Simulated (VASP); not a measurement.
Calculation: HSE06 screened hybrid, VASP's PBE PAW potentials (set 64) (plane waves; VASP 6.6.1).

A VASP calculation is set up with these files.

**POSCAR**
```
Ga32As31P
1
   11.5222104212     0.0000000000     0.0000000000
    0.0000000000    11.5222104212     0.0000000000
    0.0000000000     0.0000000000    11.5222104212
Ga As P
32 31 1
Direct
  0.4998685267   0.0005387707   0.0003558990
  0.7500813764   0.2498176430   0.0001571640
  0.7498865266   0.0001336190   0.2497548288
  0.0000430520   0.0000060950   0.9999456943
  0.2501963360   0.2496951438   0.0001720954
  0.4999375956   0.5002652600   0.9999281112
  0.7502024594   0.7494101293   0.0003947737
  0.2503145789   0.0003787938   0.2499275622
  0.5024966624   0.2530837969   0.2527660228
  0.7457263867   0.4959285994   0.2536491822
  0.4996737368   0.0000962967   0.4998477837
  0.7461538749   0.2524507785   0.4965597646
  0.7502433163   0.0001481088   0.7497600261
  0.9993266250   0.5001752094   0.0004413510
  0.2499892959   0.7500546377   0.9999375928
  0.9997451566   0.2501051768   0.2498634662
  0.2497408099   0.4999802376   0.2497848846
  0.5001423317   0.7500409647   0.2496935421
  0.9995901136   0.0003598504   0.5002840878
  0.2501610003   0.2498220833   0.4999895115
  0.5020401276   0.4973514649   0.4968761139
  0.7501020339   0.7493697309   0.4998643481
  0.2499512825   0.0000018630   0.7500393250
  0.4999184522   0.2501840819   0.7497927437
  0.7500072164   0.4997086816   0.7491736906
  0.9991164843   0.7491976408   0.2500668024
  0.9990984564   0.4999059600   0.4999681900
  0.2499966466   0.7498345027   0.5003441780
  0.9992253499   0.2500715490   0.7492057505
  0.2501455982   0.5001211483   0.7497046311
  0.4999878231   0.7495484484   0.7494493172
  0.0000344206   0.7500079666   0.7500159971
  0.6247620915   0.1258526368   0.1257684382
  0.8738409725   0.3751971049   0.1259946422
  0.8740924841   0.1257621618   0.3749862640
  0.1249764924   0.1249631487   0.1250332063
  0.3755645224   0.3749889058   0.1254996086
  0.6251570638   0.6239999900   0.1259124051
  0.8749865108   0.8749333010   0.1250116323
  0.3756522488   0.1257425440   0.3747725254
  0.8735761250   0.6235682162   0.3746023181
  0.6248810897   0.1255601477   0.6242983283
  0.8737055225   0.3745202139   0.6236658974
  0.8750290854   0.1250612171   0.8749550188
  0.1248575554   0.6250993368   0.1249825717
  0.3749381437   0.8750855336   0.1249439548
  0.1248636021   0.3750286688   0.3750813908
  0.3754736527   0.6245098811   0.3748520046
  0.6250390589   0.8749776728   0.3749960775
  0.1249681539   0.1250931970   0.6249753601
  0.3755678875   0.3751437651   0.6242120152
  0.6247220826   0.6240552292   0.6239707633
  0.8749331770   0.8747963193   0.6248761931
  0.3750396603   0.1250225427   0.8749555148
  0.6250680305   0.3750555921   0.8749518248
  0.8748587849   0.6248405228   0.8747659905
  0.1247738489   0.8749150195   0.3748372324
  0.1247282983   0.6248438793   0.6249083165
  0.3749990113   0.8749857150   0.6249947931
  0.1247323563   0.3749881623   0.8750210456
  0.3749673237   0.6250735661   0.8748973614
  0.6248826752   0.8748917147   0.8751352994
  0.1250239019   0.8749998081   0.8750508770
  0.6237259323   0.3744520531   0.3753966971
```

### INCAR
```
AEXX = 0.25
ALGO = Normal
EDIFF = 1E-5
ENCUT = 400
GGA = PE
HFSCREEN = 0.2
ISIF = 0
ISMEAR = 0
ISYM = 0
LASPH = T
LCHARG = F
LHFCALC = T
LMAXMIX = 4
LREAL = Auto
LWAVE = F
NELECT = 258.0
NELM = 50
NELMIN = 4
PREC = Normal
PRECFOCK = Fast
SIGMA = 0.05
SYSTEM = Ga32As31P
```

KPOINTS:
```
Automatic mesh
0
gamma
1 1 1
```

POTCAR, in this order: Ga As P (PBE.64 set). Program: vasp_gam. Read from the step before: WAVECAR.

The run wrote:

OSZICAR:
```
       N       E                     dE             d eps       ncg     rms          rms(c)
DAV:   1    -0.307258278877E+03   -0.30726E+03   -0.21895E+01   324   0.125E+01    0.135E+01
DAV:   2    -0.307378109296E+03   -0.11983E+00   -0.51569E-01   351   0.110E+00    0.900E+00
DAV:   3    -0.307326730694E+03    0.51379E-01   -0.29287E-02   378   0.300E-01    0.526E+00
DAV:   4    -0.307307564233E+03    0.19166E-01   -0.13548E-02   378   0.192E-01    0.298E+00
DAV:   5    -0.307301548060E+03    0.60162E-02   -0.41304E-03   378   0.103E-01    0.167E+00
DAV:   6    -0.307299478976E+03    0.20691E-02   -0.90740E-04   360   0.543E-02    0.934E-01
DAV:   7    -0.307298759834E+03    0.71914E-03   -0.27238E-04   342   0.324E-02    0.515E-01
DAV:   8    -0.307298530465E+03    0.22937E-03   -0.10161E-04   351   0.202E-02    0.280E-01
DAV:   9    -0.307298465383E+03    0.65082E-04   -0.33529E-05   279   0.120E-02    0.151E-01
DAV:  10    -0.307298450973E+03    0.14410E-04   -0.11812E-05   180   0.755E-03    0.826E-02
DAV:  11    -0.307298450670E+03    0.30280E-06   -0.47972E-06   189   0.460E-03
   1 F= -.30729845E+03 E0= -.30729845E+03  d E =-.824145E-12
```

**OUTCAR**
```
------------------------ aborting loop because EDIFF is reached ----------------------------------------
  volume of cell :     1529.70
      direct lattice vectors                 reciprocal lattice vectors
    11.522210421  0.000000000  0.000000000     0.086788903  0.000000000  0.000000000
     0.000000000 11.522210421  0.000000000     0.000000000  0.086788903  0.000000000
     0.000000000  0.000000000 11.522210421     0.000000000  0.000000000  0.086788903
  FREE ENERGIE OF THE ION-ELECTRON SYSTEM (eV)
  ---------------------------------------------------
  free  energy   TOTEN  =      -307.2984506698 eV

  energy  without entropy=     -307.2984506698  energy(sigma->0) =     -307.29845067

  exchange ACFDT corr.  =         0.00000000  see jH, gK, PRB 81, 115126
```
(Selected blocks of OUTCAR.)

The cell is charged, with a uniform compensating background. The supercell is sampled at Γ alone, which is coarse: total energies, pressure and levels can be off, energies of defects by several tenths of an eV.

The cell is a supercell with a defect, built from GaAs (zinc blende): P_As, charge -2. P has as many valence electrons as As, so the two added electrons fill the host's conduction-band edge, not a level of the defect: this isn't a true charge state of P_As. The cell's shape comes from a PBE relaxation. The run is not spin-polarised, so no state with unpaired spins was tried.
